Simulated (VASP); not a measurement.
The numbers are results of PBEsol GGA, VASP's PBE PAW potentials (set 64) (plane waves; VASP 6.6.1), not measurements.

Gaps are without spin-orbit coupling.

| Property | Value |
|---|---|
| volume per atom | 19.97 Å³/atom |
| band gap (over mesh and band path) | 2.31 eV |
| smallest direct gap (over mesh and band path) | 2.31 eV |

Which relaxed crystal gives these values?
A) ZnCl2, P4_2/nmc (137)
B) MgZn3S4, P-43m (215)
C) Be2C, Fm-3m (225)
D) AgBr, Fm-3m (225)

B, MgZn3S4, P-43m (215)
